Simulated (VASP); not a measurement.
# ErB4 (Pm-3m) in VASP: single point with PBE

Aim: the single point of ErB4 with PBE.

Everything below comes from runs of VASP 6.6.1. Logs are shortened: lines on timing, memory, paths and dates and some standing lists are left out, and cuts for length are marked.

## 1. The cell of the first run

The structure is cubic, space group Pm-3m (No. 221). The conventional cell has a = 3.684 Å, b = 3.684 Å, c = 3.684 Å, α = 90.00°, β = 90.00°, γ = 90.00°. Er (site symmetry m-3m) has 20 B at 2.61 to 3.19 Å within 3.4 Å. Within 2.4 Å of B (site symmetry m-3m) lie 6 B at 1.84 Å. Within 2.4 Å of B (site symmetry 4/mmm) lie 2 B at 1.84 Å.

The cell was generated, and may not be a known phase.

## 2. Single point, PBE

INCAR reads:

```
  ALGO = Normal
  EDIFF = 1E-6
  ENCUT = 600
  GGA = PE
  GGA_COMPAT = F
  ISIF = 2
  ISMEAR = 0
  LASPH = T
  LCHARG = F
  LMAXMIX = 6
  LREAL = F
  LWAVE = F
  NBANDS = 25
  NELM = 200
  PREC = Accurate
  SIGMA = 0.2
```

KPOINTS reads:

```
k-points
0
Gamma
  4 4 4
```

POSCAR reads:

```
ErB4
1.0
    3.6843695594      0.0000000000      0.0000000000
    0.0000000000      3.6843695594      0.0000000000
    0.0000000000      0.0000000000      3.6843695594
Er B
1 4
Direct
    0.0000000000      0.0000000000      0.0000000000
    0.5000000000      0.5000000000      0.5000000000
    0.0000000000      0.5000000000      0.5000000000
    0.5000000000      0.0000000000      0.5000000000
    0.5000000000      0.5000000000      0.0000000000
```

Potentials or basis: VASP PAW PBE potentials, release 64 (Er, B).

Launch:

```
cat potpaw_PBE.64/Er/POTCAR potpaw_PBE.64/B/POTCAR > POTCAR
mpirun -np 1 vasp_std > vasp.out
```

OUTCAR:

```text
EDIFF = 1E-6
   ENCUT = 600
   GGA = PE
   ISIF = 2
   ISMEAR = 0
   LASPH = T
   LREAL = F
   NELM = 200
   PREC = Accurate

 ion  position               nearest neighbor table
   1  0.000  0.000  0.000-   3 2.61   4 2.61   5 2.61   3 2.61   4 2.61   3 2.61   5 2.61   3 2.61
                             4 2.61   5 2.61   4 2.61   5 2.61
   2  0.500  0.500  0.500-   3 1.84   4 1.84   5 1.84   5 1.84   4 1.84   3 1.84
   3  0.000  0.500  0.500-   2 1.84   2 1.84   1 2.61   1 2.61   1 2.61   1 2.61
   4  0.500  0.000  0.500-   2 1.84   2 1.84   1 2.61   1 2.61   1 2.61   1 2.61
   5  0.500  0.500  0.000-   2 1.84   2 1.84   1 2.61   1 2.61   1 2.61   1 2.61

  LATTYP: Found a simple cubic cell.
 ALAT       =     3.6843695594

  Lattice vectors:

 A1 = (   3.6843695594,   0.0000000000,   0.0000000000)
 A2 = (   0.0000000000,   3.6843695594,   0.0000000000)
 A3 = (   0.0000000000,   0.0000000000,   3.6843695594)

Analysis of symmetry for initial positions (statically):
=====================================================================
 Subroutine PRICEL returns:
 Original cell was already a primitive cell.

 Routine SETGRP: Setting up the symmetry group for a
 simple cubic supercell.

 Subroutine GETGRP returns: Found 48 space group operations
 (whereof 48 operations were pure point group operations)
 out of a pool of 48 trial point group operations.

The static configuration has the point symmetry O_h .

Analysis of symmetry for dynamics (positions and initial velocities):
=====================================================================
 Subroutine PRICEL returns:
 Original cell was already a primitive cell.

 Routine SETGRP: Setting up the symmetry group for a
 simple cubic supercell.

 Subroutine GETGRP returns: Found 48 space group operations
 (whereof 48 operations were pure point group operations)
 out of a pool of 48 trial point group operations.

The dynamic configuration has the point symmetry O_h .

 Subroutine INISYM returns: Found 48 space group operations
 (whereof 48 operations are pure point group operations),
 and found     1 'primitive' translations

----------------------------------------------------------------------------------------

                                     Primitive cell

  volume of cell :      50.0138

  direct lattice vectors                    reciprocal lattice vectors
     3.684369559  0.000000000  0.000000000     0.271416855  0.000000000  0.000000000
     0.000000000  3.684369559  0.000000000     0.000000000  0.271416855  0.000000000
     0.000000000  0.000000000  3.684369559     0.000000000  0.000000000  0.271416855

  length of vectors
     3.684369559  3.684369559  3.684369559     0.271416855  0.271416855  0.271416855

  position of ions in fractional coordinates (direct lattice)
     0.000000000  0.000000000  0.000000000
     0.500000000  0.500000000  0.500000000
     0.000000000  0.500000000  0.500000000
     0.500000000  0.000000000  0.500000000
     0.500000000  0.500000000  0.000000000

  ion indices of the primitive-cell ions
   primitive index   ion index
                 1           1
                 2           2
                 3           3
                 4           4
                 5           5

----------------------------------------------------------------------------------------

 KPOINTS: k-points

Automatic generation of k-mesh.
 Grid dimensions read from file:
 generate k-points for:    4    4    4

 Generating k-lattice:

  Cartesian coordinates                     Fractional coordinates (reciprocal lattice)
     0.067854214  0.000000000  0.000000000     0.250000000  0.000000000  0.000000000
     0.000000000  0.067854214  0.000000000     0.000000000  0.250000000  0.000000000
     0.000000000  0.000000000  0.067854214     0.000000000  0.000000000  0.250000000

  Length of vectors
     0.067854214  0.067854214  0.067854214

  Shift w.r.t. Gamma in fractional coordinates (k-lattice)
     0.000000000  0.000000000  0.000000000

 Subroutine IBZKPT returns following result:
 ===========================================

 Found     10 irreducible k-points:

 Following reciprocal coordinates:
            Coordinates               Weight
  0.000000  0.000000  0.000000      1.000000
  0.250000  0.000000  0.000000      6.000000
  0.500000  0.000000  0.000000      3.000000
  0.250000  0.250000  0.000000     12.000000
  0.500000  0.250000  0.000000     12.000000
  0.500000  0.500000  0.000000      3.000000
  0.250000  0.250000  0.250000      8.000000
  0.500000  0.250000  0.250000     12.000000
  0.500000  0.500000  0.250000      6.000000
  0.500000  0.500000  0.500000      1.000000
   k-points           NKPTS =     10   k-points in BZ     NKDIM =     10   number of bands    NBANDS=     25
   number of dos      NEDOS =    301   number of ions     NIONS =      5
   total plane-waves  NPLWV =  27000
   dimension x,y,z NGX =    30 NGY =   30 NGZ =   30
   dimension x,y,z NGXF=    60 NGYF=   60 NGZF=   60
   ions per type =               1   4
   NGX,Y,Z   is equivalent  to a cutoff of  13.54, 13.54, 13.54 a.u.
   NGXF,Y,Z  is equivalent  to a cutoff of  27.07, 27.07, 27.07 a.u.
 SYSTEM =  unknown system
   PREC   = accura    normal or accurate (medium, high low for compatibility)
   ISTART =      0    job   : 0-new  1-cont  2-samecut
   ICHARG =      2    charge: 1-file 2-atom 10-const
   ISPIN  =      1    spin polarized calculation?
   LNONCOLLINEAR =      F non collinear calculations
   LSORBIT =      F    spin-orbit coupling
   LASPH  =      T    aspherical Exc in radial PAW
   ENCUT  =  600.0 eV  44.10 Ry    6.64 a.u.   7.36  7.36  7.36*2*pi/ulx,y,z
   NELM   =    200;   NELMIN=  2; NELMDL= -5     # of ELM steps
   EDIFF  = 0.1E-05   stopping-criterion for ELM
   LREAL  =      F    real-space projection
   EDIFFG = 0.1E-04   stopping-criterion for IOM
   NSW    =      0    number of steps for IOM
   IBRION =     -1    ionic relax: 0-MD 1-quasi-New 2-CG
   NFREE  =      0    steps in history (QN), initial steepest desc. (CG)
   ISIF   =      2    stress and relaxation
   ISYM   =      2    0-nonsym 1-usesym 2-fastsym
   POTIM  = 0.5000    time-step for ionic-motion
   TEBEG  =    0.0;   TEEND  =   0.0 temperature during run
   PSTRESS=    0.0 pullay stress
   NELECT =      34.0000    total number of electrons
   NUPDOWN=      -1.0000    fix difference up-down
   EMIN   =  10.00;   EMAX   =-10.00  energy-range for DOS
   EFERMI =   0.00;   METHOD = LEGACY
   ISMEAR =     0;   SIGMA  =   0.20  broadening in eV -4-tet -1-fermi 0-gaus
   EFERMI_NEDOS =   21; number of points for ismear=-14 and -15
   IALGO  =     38    algorithm
   IMIX   =      4    mixing-type and parameters
     AMIX     =   0.40;   BMIX     =  1.00
     AMIX_MAG =   1.60;   BMIX_MAG =  1.00
  volume/ion in A,a.u.               =      10.00        67.50
  Fermi-wavevector in a.u.,A,eV,Ry     =   1.439477  2.720216 28.192536  2.072093
  Thomas-Fermi vector in A             =   2.558328
   LORBIT       =      0    0 simple, 1 ext, 2 COOP (PROOUT), +10 PAW based schemes
   GGA     = PE    functional components
   LHFCALC =     F    Hartree Fock is set to
   AEXX    =    0.0000 exact exchange contribution
   IVDW    =     0    specifies the selected vdW correction
   LEPSILON=     F    determine dielectric tensor
   LRPA    =     F    only Hartree local field effects (RPA)
 non-spin polarized calculation
 Gauss-broadening in eV      SIGMA  =   0.20
  energy-cutoff  :      600.00
  volume of cell :       50.01
 maximum number of plane-waves:      1743
 NGX is ok and might be reduce to    30
   NGX = 15   NGY = 15   NGZ = 15

 number of electron      34.0000017 magnetization

 Free energy of the ion-electron system (eV)
  ---------------------------------------------------
  ext. energy  EPLUGINS =         0.00000000
  ---------------------------------------------------
  free energy    TOTEN  =       -27.23495888 eV

  energy without entropy =      -27.02765625  energy(sigma->0) =      -27.13130757

 E-fermi :   5.5234     XC(G=0): -12.1232

 val. band max:        5.5012789737   @ k =   0.2500   0.2500   0.2500
 cond. band min:       5.6310379051   @ k =   0.2500   0.2500   0.0000
 fundamental gap:      0.1297589314
 Fermi energy:         5.5233627898

 k-point     1 :       0.0000    0.0000    0.0000
  band No.  band energies     occupation
      1     -41.9486      2.00000
      2     -16.2592      2.00000
      3     -16.2592      2.00000
      4     -16.2592      2.00000
      5      -8.0957      2.00000
      6      -0.2738      2.00000
[... 17 lines left out ...]
     24       9.6143      0.00000
     25      10.1473      0.00000

 k-point     2 :       0.2500    0.0000    0.0000
  band No.  band energies     occupation
      1     -41.9432      2.00000
      2     -16.4699      2.00000
      3     -16.2332      2.00000
      4     -16.2332      2.00000
      5      -7.4352      2.00000
      6      -2.5259      2.00000
[... 17 lines left out ...]
     24       9.0821      0.00000
     25      10.4919      0.00000

 k-point     3 :       0.5000    0.0000    0.0000
  band No.  band energies     occupation
      1     -41.9377      2.00000
      2     -16.6668      2.00000
      3     -16.2070      2.00000
      4     -16.2070      2.00000
      5      -6.3426      2.00000
      6      -4.3492      2.00000
[... 17 lines left out ...]
     24       9.9464      0.00000
     25      10.9135      0.00000

 k-point     4 :       0.2500    0.2500    0.0000
  band No.  band energies     occupation
      1     -41.9377      2.00000
      2     -16.4473      2.00000
      3     -16.4195      2.00000
      4     -16.2092      2.00000
      5      -6.9439      2.00000
      6      -2.4110      2.00000
[... 17 lines left out ...]
     24       9.9941      0.00000
     25      11.8940      0.00000

 k-point     5 :       0.5000    0.2500    0.0000
  band No.  band energies     occupation
      1     -41.9322      2.00000
      2     -16.6220      2.00000
      3     -16.3965      2.00000
      4     -16.1848      2.00000
      5      -6.2601      2.00000
      6      -3.6179      2.00000
[... 17 lines left out ...]
     24      11.5970      0.00000
     25      13.1108      0.00000

 k-point     6 :       0.5000    0.5000    0.0000
  band No.  band energies     occupation
      1     -41.9268      2.00000
      2     -16.5762      2.00000
      3     -16.5762      2.00000
      4     -16.1625      2.00000
      5      -6.1631      2.00000
      6      -2.5361      2.00000
[... 17 lines left out ...]
     24      11.8898      0.00000
     25      13.0104      0.00000

 k-point     7 :       0.2500    0.2500    0.2500
  band No.  band energies     occupation
      1     -41.9322      2.00000
      2     -16.4235      2.00000
      3     -16.3894      2.00000
      4     -16.3894      2.00000
      5      -6.5559      2.00000
      6      -1.9213      2.00000
[... 17 lines left out ...]
     24       9.8182      0.00000
     25      11.9745      0.00000

 k-point     8 :       0.5000    0.2500    0.2500
  band No.  band energies     occupation
      1     -41.9268      2.00000
      2     -16.5823      2.00000
      3     -16.3766      2.00000
      4     -16.3589      2.00000
      5      -6.0257      2.00000
      6      -3.1737      2.00000
[... 17 lines left out ...]
     24      10.9173      0.00000
     25      12.5661      0.00000

 k-point     9 :       0.5000    0.5000    0.2500
  band No.  band energies     occupation
      1     -41.9214      2.00000
      2     -16.5419      2.00000
      3     -16.5419      2.00000
      4     -16.3387      2.00000
      5      -5.7188      2.00000
      6      -2.6965      2.00000
[... 17 lines left out ...]
     24      12.4120      0.00000
     25      12.4134      0.00000

 k-point    10 :       0.5000    0.5000    0.5000
  band No.  band energies     occupation
      1     -41.9159      2.00000
      2     -16.5071      2.00000
      3     -16.5071      2.00000
      4     -16.5071      2.00000
      5      -4.9504      2.00000
      6      -2.8670      2.00000
[... 17 lines left out ...]
     24      11.8290      0.00000
     25      11.8518      0.00000

------------------------ aborting loop because EDIFF is reached ----------------------------------------

  FORCE on cell =-STRESS in cart. coord.  units (eV):
  Direction    XX          YY          ZZ          XY          YZ          ZX
  --------------------------------------------------------------------------------------
  -------------------------------------------------------------------------------------
  Total       -2.0597235     -2.0597235     -2.0597235     -0.0000000     -0.0000000      0.0000000
  in kB      -65.9826791    -65.9826791    -65.9826791     -0.0000000     -0.0000000      0.0000000
  external PRESSURE =     -65.9826791 kB  Pullay stress =       0.0000000 kB

 VOLUME and BASIS-vectors are now :
 -----------------------------------------------------------------------------
  energy-cutoff  :      600.00
  volume of cell :       50.01
      direct lattice vectors                 reciprocal lattice vectors
     3.684369559  0.000000000  0.000000000     0.271416855  0.000000000  0.000000000
     0.000000000  3.684369559  0.000000000     0.000000000  0.271416855  0.000000000
     0.000000000  0.000000000  3.684369559     0.000000000  0.000000000  0.271416855

 POSITION                                       TOTAL-FORCE (eV/Angst)
 -----------------------------------------------------------------------------------
      0.00000      0.00000      0.00000         0.000000      0.000000      0.000000
      1.84218      1.84218      1.84218         0.000000      0.000000      0.000000
      0.00000      1.84218      1.84218         0.000000      0.000000      0.000000
      1.84218      0.00000      1.84218         0.000000      0.000000      0.000000
      1.84218      1.84218      0.00000         0.000000      0.000000      0.000000
 -----------------------------------------------------------------------------------
    total drift:                                0.000000     -0.000000     -0.000000

  FREE ENERGIE OF THE ION-ELECTRON SYSTEM (eV)
  ---------------------------------------------------
  free  energy   TOTEN  =       -27.2349588847 eV

  energy  without entropy=      -27.0276562543  energy(sigma->0) =      -27.13130757
```

It took 2.5 min on 1 thread of Intel Xeon 8481C, shared host; peak memory 0.18 GiB.

What came out:

- Free energy: -27.2350 eV
- Pressure: -6.6 GPa
- Band gap on the k mesh: zero (bands 17 and 18 overlap by 0.43 eV)

Levels at points of the mesh, in eV from the Fermi level:
```
           k point  band 13  band 14  band 15  band 16  band 17  band 18  band 19  band 20  band 21  band 22
(0.00, 0.00, 0.00)    -0.57    -0.23    -0.16    -0.16    -0.16     0.76     3.04     3.04     3.04     4.09
(0.50, 0.00, 0.00)    -0.53    -0.27    -0.19    -0.19     0.23     0.23     1.27     1.27     1.72     1.72
(0.50, 0.50, 0.00)    -0.46    -0.46    -0.25    -0.25    -0.20    -0.18    -0.15     2.51     2.51     4.56
(0.50, 0.50, 0.50)    -0.28    -0.28    -0.22    -0.22    -0.22    -0.19     4.76     4.76     5.75     5.75
```

Caveat: the k points lie up to 0.43 Å⁻¹ apart; spin-orbit coupling is left out, which moves the levels of the heavy elements; semilocal functionals describe open f shells poorly, which spoils levels, moments and volumes. Spin polarisation is off, so any magnetic state and its effect on volume and gap are missing.

The gap in the log of VASP goes by the Fermi energy; the results here count the filled bands.